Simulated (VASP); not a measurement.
OSZICAR of a VASP run on NbN:

OSZICAR:
```
       N       E                     dE             d eps       ncg     rms          rms(c)
DAV:   1    -0.202002484545E+03   -0.20200E+03   -0.11331E-03  7384   0.132E-01    0.739E-02
DAV:   2    -0.202008963874E+03   -0.64793E-02   -0.32011E-02  7088   0.724E-01    0.331E-01
DAV:   3    -0.202002088353E+03    0.68755E-02   -0.19761E-02  6756   0.612E-01    0.177E-02
DAV:   4    -0.202002131273E+03   -0.42920E-04   -0.39600E-04  6016   0.466E-02    0.518E-03
DAV:   5    -0.202002135351E+03   -0.40776E-05   -0.29382E-05  5452   0.168E-02    0.294E-03
DAV:   6    -0.202002135750E+03   -0.39893E-06   -0.32480E-06  3792   0.672E-03
   1 F= -.20200214E+03 E0= -.20200421E+03  d E =0.621597E-02
```

**Question.** Which electronic solver shows in the log?

**Answer.** It is blocked Davidson (ALGO = Normal, or the opening steps of other solvers). The INCAR had ALGO = Normal.

**Question.** Can the final energy be trusted as converged?

**Answer.** The calculation finished and met its thresholds. It stopped with EDIFF = 1E-6, NELM = 100 (PBE GGA, plane waves, VASP's PBE PAW potentials (set 64)).

The cell is a thin slab with vacuum, built from NbN (rock salt, the cubic δ form, which competes with hexagonal ones): (110) face.
